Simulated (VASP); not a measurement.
Output of a VASP run:

OUTCAR:
```
 ion  position               nearest neighbor table
   1  0.000  0.000  0.267-  11 2.20  11 2.20  12 2.36  12 2.36   2 3.25   2 3.25   2 3.25   2 3.25
                             3 3.25
   2  0.500  0.500  0.314-  12 2.28  12 2.28  11 2.36  11 2.36  14 2.38  14 2.38   1 3.25   1 3.25
                             1 3.25   1 3.25   4 3.37   3 3.38   3 3.38   3 3.38   3 3.38
   3  0.000  0.000  0.370-  13 2.31  13 2.31  14 2.36  14 2.36  11 2.46  11 2.46   1 3.25   5 3.30
                             4 3.31   4 3.31   4 3.31   4 3.31   2 3.38   2 3.38   2 3.38   2 3.38
   4  0.500  0.500  0.421-  13 2.36  13 2.36  14 2.36  14 2.36  16 2.36  16 2.36   3 3.31   3 3.31
                             3 3.31   3 3.31   6 3.33   5 3.34   5 3.34   5 3.34   5 3.34   2 3.37
   5  0.000  0.000  0.474-  15 2.35  15 2.35  16 2.36  16 2.36  13 2.38  13 2.38   3 3.30   6 3.32
                             6 3.32   6 3.32   6 3.32   7 3.33   4 3.34   4 3.34   4 3.34   4 3.34
   6  0.500  0.500  0.526-  16 2.35  16 2.35  15 2.36  15 2.36  18 2.38  18 2.38   8 3.30   5 3.32
                             5 3.32   5 3.32   5 3.32   4 3.33   7 3.34   7 3.34   7 3.34   7 3.34
   7  0.000  0.000  0.579-  18 2.36  18 2.36  17 2.36  17 2.36  15 2.36  15 2.36   8 3.31   8 3.31
                             8 3.31   8 3.31   5 3.33   6 3.34   6 3.34   6 3.34   6 3.34   9 3.37
   8  0.500  0.500  0.630-  18 2.31  18 2.31  17 2.36  17 2.36  20 2.46  20 2.46  10 3.25   6 3.30
                             7 3.31   7 3.31   7 3.31   7 3.31   9 3.38   9 3.38   9 3.38   9 3.38
   9  0.000  0.000  0.686-  19 2.28  19 2.28  20 2.36  20 2.36  17 2.38  17 2.38  10 3.25  10 3.25
                            10 3.25  10 3.25   7 3.37   8 3.38   8 3.38   8 3.38   8 3.38
  10  0.500  0.500  0.733-  20 2.20  20 2.20  19 2.36  19 2.36   9 3.25   9 3.25   9 3.25   9 3.25
                             8 3.25
  11  0.500  0.000  0.313-   1 2.20   1 2.20   2 2.36   2 2.36   3 2.46   3 2.46
  12  0.000  0.500  0.265-   2 2.28   2 2.28   1 2.36   1 2.36
  13  0.500  0.000  0.420-   3 2.31   3 2.31   4 2.36   4 2.36   5 2.38   5 2.38
  14  0.000  0.500  0.368-   3 2.36   3 2.36   4 2.36   4 2.36   2 2.38   2 2.38
  15  0.500  0.000  0.526-   5 2.35   5 2.35   6 2.36   6 2.36   7 2.36   7 2.36
  16  0.000  0.500  0.474-   6 2.35   6 2.35   5 2.36   5 2.36   4 2.36   4 2.36
  17  0.500  0.000  0.632-   8 2.36   8 2.36   7 2.36   7 2.36   9 2.38   9 2.38
  18  0.000  0.500  0.580-   8 2.31   8 2.31   7 2.36   7 2.36   6 2.38   6 2.38
  19  0.500  0.000  0.735-   9 2.28   9 2.28  10 2.36  10 2.36
  20  0.000  0.500  0.687-  10 2.20  10 2.20   9 2.36   9 2.36   8 2.46   8 2.46
  LATTYP: Found a simple orthorhombic cell.
 ALAT       =     3.3310883571
 B/A-ratio  =     1.4142135077
 C/A-ratio  =     9.5134470642
 Subroutine PRICEL returns:
 Original cell was already a primitive cell.
 Subroutine GETGRP returns: Found  8 space group operations
The static configuration has the point symmetry C_2v.
 The point group associated with its full space group is D_2h.
The dynamic configuration has the point symmetry C_2v.
 Subroutine INISYM returns: Found  8 space group operations
 Subroutine IBZKPT returns following result:
 Found     20 irreducible k-points:

 Following reciprocal coordinates:
            Coordinates               Weight
  0.000000  0.000000  0.000000      1.000000
  0.125000  0.000000  0.000000      2.000000
  0.250000  0.000000  0.000000      2.000000
  0.375000  0.000000  0.000000      2.000000
  0.500000  0.000000  0.000000      1.000000
  0.000000  0.166667  0.000000      2.000000
  0.125000  0.166667  0.000000      4.000000
  0.250000  0.166667  0.000000      4.000000
  0.375000  0.166667  0.000000      4.000000
  0.500000  0.166667  0.000000      2.000000
  0.000000  0.333333  0.000000      2.000000
  0.125000  0.333333  0.000000      4.000000
  0.250000  0.333333  0.000000      4.000000
  0.375000  0.333333  0.000000      4.000000
  0.500000  0.333333  0.000000      2.000000
  0.000000  0.500000  0.000000      1.000000
  0.125000  0.500000  0.000000      2.000000
  0.250000  0.500000  0.000000      2.000000
  0.375000  0.500000  0.000000      2.000000
  0.500000  0.500000  0.000000      1.000000
   k-points           NKPTS =     20   k-points in BZ     NKDIM =     20   number of bands    NBANDS=     96
   number of dos      NEDOS =    301   number of ions     NIONS =     20
   total plane-waves  NPLWV =  72576
   dimension x,y,z NGX =    18 NGY =   24 NGZ =  168
   dimension x,y,z NGXF=    36 NGYF=   48 NGZF=  336
   ions per type =              10  10
   PREC   = normal    normal or accurate (medium, high low for compatibility)
   ISTART =      0    job   : 0-new  1-cont  2-samecut
   ICHARG =      2    charge: 1-file 2-atom 10-const
   ISPIN  =      1    spin polarized calculation?
   LNONCOLLINEAR =      F non collinear calculations
   LSORBIT =      F    spin-orbit coupling
   INIWAV =      1    electr: 0-lowe 1-rand  2-diag
...
```

### OSZICAR
```
...
  10 F= -.18832665E+03 E0= -.18832768E+03  d E =-.130573E-02
       N       E                     dE             d eps       ncg     rms          rms(c)
DAV:   1    -0.188326522666E+03    0.12371E-03   -0.30634E-01  3840   0.228E+00    0.852E-02
DAV:   2    -0.188326973284E+03   -0.45062E-03   -0.52018E-03  4032   0.312E-01    0.446E-02
DAV:   3    -0.188327029006E+03   -0.55722E-04   -0.52044E-04  5568   0.902E-02    0.412E-02
DAV:   4    -0.188326974636E+03    0.54370E-04   -0.16594E-04  4088   0.720E-02    0.230E-02
DAV:   5    -0.188326973893E+03    0.74304E-06   -0.44731E-05  3520   0.251E-02
  11 F= -.18832697E+03 E0= -.18832803E+03  d E =-.322167E-03
       N       E                     dE             d eps       ncg     rms          rms(c)
DAV:   1    -0.188326979806E+03   -0.51704E-05   -0.15430E-02  3872   0.514E-01    0.201E-02
DAV:   2    -0.188327004648E+03   -0.24842E-04   -0.27347E-04  4136   0.714E-02    0.110E-02
DAV:   3    -0.188327008181E+03   -0.35327E-05   -0.28170E-05  3424   0.226E-02    0.103E-02
DAV:   4    -0.188327004943E+03    0.32375E-05   -0.89457E-06  2800   0.182E-02
  12 F= -.18832700E+03 E0= -.18832806E+03  d E =-.353217E-03
       N       E                     dE             d eps       ncg     rms          rms(c)
DAV:   1    -0.188326971104E+03    0.37076E-04   -0.60748E-02  3840   0.102E+00    0.389E-02
DAV:   2    -0.188327063788E+03   -0.92684E-04   -0.10695E-03  3968   0.138E-01    0.207E-02
DAV:   3    -0.188327071340E+03   -0.75517E-05   -0.73898E-05  4144   0.310E-02    0.166E-02
DAV:   4    -0.188327068343E+03    0.29973E-05   -0.31650E-05  3296   0.326E-02
  13 F= -.18832707E+03 E0= -.18832813E+03  d E =-.416617E-03
       N       E                     dE             d eps       ncg     rms          rms(c)
DAV:   1    -0.188326629310E+03    0.44203E-03   -0.24334E-01  3840   0.204E+00    0.782E-02
DAV:   2    -0.188327001632E+03   -0.37232E-03   -0.42781E-03  3912   0.278E-01    0.414E-02
DAV:   3    -0.188327038267E+03   -0.36635E-04   -0.35380E-04  5464   0.685E-02    0.351E-02
DAV:   4    -0.188327014155E+03    0.24112E-04   -0.13113E-04  3960   0.638E-02    0.216E-02
DAV:   5    -0.188327008738E+03    0.54167E-05   -0.33164E-05  3384   0.257E-02
  14 F= -.18832701E+03 E0= -.18832807E+03  d E =-.357012E-03
       N       E                     dE             d eps       ncg     rms          rms(c)
DAV:   1    -0.188326932110E+03    0.82045E-04   -0.97762E-02  3840   0.129E+00    0.494E-02
DAV:   2    -0.188327073617E+03   -0.14151E-03   -0.16715E-03  4000   0.176E-01    0.260E-02
DAV:   3    -0.188327087038E+03   -0.13421E-04   -0.14264E-04  4424   0.457E-02    0.225E-02
DAV:   4    -0.188327074933E+03    0.12105E-04   -0.54177E-05  3656   0.422E-02    0.132E-02
DAV:   5    -0.188327072449E+03    0.24842E-05   -0.14459E-05  2712   0.168E-02
  15 F= -.18832707E+03 E0= -.18832813E+03  d E =-.420722E-03
       N       E                     dE             d eps       ncg     rms          rms(c)
DAV:   1    -0.188327165156E+03   -0.90223E-04   -0.63135E-02  3840   0.104E+00    0.437E-02
DAV:   2    -0.188327272533E+03   -0.10738E-03   -0.13035E-03  4832   0.141E-01    0.262E-02
DAV:   3    -0.188327269033E+03    0.34996E-05   -0.87628E-05  4600   0.272E-02    0.143E-02
DAV:   4    -0.188327268094E+03    0.93882E-06   -0.98407E-06  2552   0.127E-02
  16 F= -.18832727E+03 E0= -.18832833E+03  d E =-.195646E-03
```

**OUTCAR**
```
------------------------ aborting loop because EDIFF is reached ----------------------------------------
  FORCE on cell =-STRESS in cart. coord.  units (eV):
  Direction    XX          YY          ZZ          XY          YZ          ZX
  --------------------------------------------------------------------------------------
  Total        4.8056823     -9.3587146     -0.3867789      0.0000000      0.0000000      0.0000000
  in kB       15.4829707    -30.1519525     -1.2461260      0.0000000      0.0000000      0.0000000
  external PRESSURE =      -5.3050359 kB  Pullay stress =       0.0000000 kB
  volume of cell :      497.29
      direct lattice vectors                 reciprocal lattice vectors
     3.331088357  0.000000000  0.000000000     0.300202184  0.000000000  0.000000000
     0.000000000  4.710870150  0.000000000     0.000000000  0.212275008  0.000000000
     0.000000000  0.000000000 31.690132751     0.000000000  0.000000000  0.031555564
 POSITION                                       TOTAL-FORCE (eV/Angst)
 -----------------------------------------------------------------------------------
      0.00000      0.00000      8.49158         0.000000      0.000000     -0.006953
      1.66554      2.35544      9.98917         0.000000      0.000000     -0.006999
      0.00000      0.00000     11.73039         0.000000      0.000000      0.009196
      1.66554      2.35544     13.34935         0.000000      0.000000     -0.004863
      0.00000      0.00000     15.02278         0.000000      0.000000     -0.004537
      1.66554      2.35544     16.66735         0.000000      0.000000      0.004537
      0.00000      0.00000     18.34079         0.000000      0.000000      0.004863
      1.66554      2.35544     19.95974         0.000000      0.000000     -0.009196
      0.00000      0.00000     21.70096         0.000000      0.000000      0.006999
      1.66554      2.35544     23.19855         0.000000      0.000000      0.006953
      1.66554      0.00000      9.92707         0.000000      0.000000      0.011674
      0.00000      2.35544      8.44133         0.000000      0.000000     -0.015508
      1.66554      0.00000     13.32557         0.000000      0.000000      0.006171
      0.00000      2.35544     11.68716         0.000000      0.000000      0.004275
      1.66554      0.00000     16.67481         0.000000      0.000000      0.002711
      0.00000      2.35544     15.01532         0.000000      0.000000     -0.002711
      1.66554      0.00000     20.00298         0.000000      0.000000     -0.004275
      0.00000      2.35544     18.36457         0.000000      0.000000     -0.006171
      1.66554      0.00000     23.24881         0.000000      0.000000      0.015508
      0.00000      2.35544     21.76306         0.000000      0.000000     -0.011674
 -----------------------------------------------------------------------------------
    total drift:                                0.000000      0.000000      0.000000
  FREE ENERGIE OF THE ION-ELECTRON SYSTEM (eV)
  ---------------------------------------------------
  free  energy   TOTEN  =      -188.3272680942 eV

  energy  without entropy=     -188.3304670141  energy(sigma->0) =     -188.32833440

 reached required accuracy - stopping structural energy minimisation
```
(Selected blocks of OUTCAR.)

**POSCAR**
```
ZrC(110) slab
1
    3.3310883571     0.0000000000     0.0000000000
    0.0000000000     4.7108701501    -0.0000000000
   -0.0000000000    -0.0000000000    31.6901327515
Zr C
10 10
Direct
  0.0000000000   0.0000000000   0.2673018967
  0.5000000000   0.5000000000   0.3144787608
  0.0000000000   0.0000000000   0.3698411586
  0.5000000000   0.5000000000   0.4209241918
  0.0000000000   0.0000000000   0.4740718905
  0.5000000000   0.5000000000   0.5259281095
  0.0000000000   0.0000000000   0.5790758082
  0.5000000000   0.5000000000   0.6301588414
  0.0000000000   0.0000000000   0.6855212392
  0.5000000000   0.5000000000   0.7326981033
  0.5000000000   0.0000000000   0.3126246492
  0.0000000000   0.5000000000   0.2654432082
  0.5000000000   0.0000000000   0.4202317151
  0.0000000000   0.5000000000   0.3681795637
  0.5000000000   0.0000000000   0.5263047274
  0.0000000000   0.5000000000   0.4736952726
  0.5000000000   0.0000000000   0.6318204363
  0.0000000000   0.5000000000   0.5797682849
  0.5000000000   0.0000000000   0.7345567918
  0.0000000000   0.5000000000   0.6873753508
```

### Question
Write an INCAR and KPOINTS that could have produced this output.

### Answer
One answer among several that fit: the input of the run itself, PBE GGA, plane waves, VASP's PBE PAW potentials (set 64).

File KPOINTS:
```
Automatic
0
gamma
8 6 1
```

### INCAR
```
! general
SYSTEM   =  ZrC(110) slab
PREC     =  Normal
ENCUT    =  450   ! plane-wave cut-off (eV)
LREAL    =  Auto
LASPH    =  .TRUE.   ! aspherical one-centre terms

! electronic loop
EDIFF    =  1E-5
NELM     =  100
NELMIN   =  4
ALGO     =  Normal   ! blocked Davidson
LMAXMIX  =  4   ! l cut-off of mixed one-centre charges

! smearing
ISMEAR   =  1
SIGMA    =  0.1

! functional
GGA      =  PE   ! PBE

! ions
IBRION   =  2   ! conjugate gradients
NSW      =  120   ! most ionic steps
ISIF     =  2   ! forces and stress, cell fixed
EDIFFG   =  -0.03

! output
LWAVE    =  .TRUE.
LCHARG   =  .FALSE.

! other
LDIPOL   =  .TRUE.
IDIPOL   =  3
DIPOL    =  0.5 0.5 0.5
```

POTCAR, in this order: Zr_sv C (PBE.64 set). Program: vasp_std.

At this cut-off the stress carries a Pulay error, which pulls relaxed volumes low.

The cell is a thin slab with vacuum, built from ZrC (rock salt): (110) face.
